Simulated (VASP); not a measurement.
Input:

```yaml
crystal:
  lattice:
    - [4.60614, 0.00000, 0.00000]
    - [0.00000, 4.60614, 0.00000]
    - [0.00000, 0.00000, 4.60614]
  atoms:
    - { symbol: Zr, position: [0.00000, 0.00000, 0.00000] }
    - { symbol: Zr, position: [0.50000, 0.50000, 0.00000] }
    - { symbol: Zr, position: [0.50000, 0.00000, 0.50000] }
    - { symbol: C, position: [0.50000, 0.50000, 0.50000] }
    - { symbol: C, position: [0.00000, 0.00000, 0.50000] }
    - { symbol: C, position: [0.00000, 0.50000, 0.00000] }
    - { symbol: C, position: [0.50000, 0.00000, 0.00000] }
    - { symbol: Ta, position: [0.00000, 0.50000, 0.50000] }
```

Level of theory: PBEsol GGA, VASP's PBE PAW potentials (set 64) (plane waves; VASP). Numerical set-up: 520 eV cut-off, 8×8×8 Γ-centred mesh, tetrahedra with Blöchl corrections, potentials Zr_sv C Ta_pv.

Unless said otherwise, spin-orbit coupling is left out, though it shifts the bands of the heavy elements here.

**Question.** Tabulate the total density of states (states/eV per cell) against energy (eV; zero at the valence-band maximum or, without a gap, the Fermi level).

**Answer.** 
```
E (eV) | DOS (states/eV)
    -9.97 | ############ 5.53
    -9.66 | ####### 3.29
    -9.24 | ### 1.38
    -8.93 | # 0.37
    -8.61 |  0.13
    -8.30 |  0.00
    -7.88 |  0.00
    -7.57 |  0.00
    -7.25 |  0.01
    -6.83 |  0.17
    -6.52 | # 0.29
    -6.21 | # 0.50
    -5.89 | ### 1.33
    -5.47 | #### 1.97
    -5.16 | ###### 2.81
    -4.84 | ######## 3.61
    -4.43 | ######## 3.48
    -4.11 | ########## 4.29
    -3.80 | ############ 5.43
    -3.48 | ####################### 10.5
    -3.07 | ############################## 13.5
    -2.75 | ################## 8.17
    -2.44 | ########### 4.88
    -2.12 | ######## 3.57
    -1.71 | ###### 2.55
    -1.39 | ##### 2.12
    -1.08 | ### 1.16
    -0.66 | ## 0.81
    -0.35 | ### 1.50
    -0.03 | #### 1.69
     0.28 | ##### 2.30
     0.70 | ##### 2.32
     1.01 | ###### 2.48
     1.33 | ####### 2.93
     1.75 | ######## 3.60
     2.06 | ######## 3.71
     2.37 | ######## 3.69
     2.69 | ########## 4.56
     3.11 | ###### 2.50
     3.42 | #### 1.96
```
Within 2 eV below the Fermi level the largest weight inside VASP's projection spheres is C p, then Zr d.

The structure was generated: TaZr3C4 was put into an ordered model structure (Pm-3m), which need not be its known phase. It was relaxed first. The electron count is odd and the run is not spin-polarised, which forces a metal.
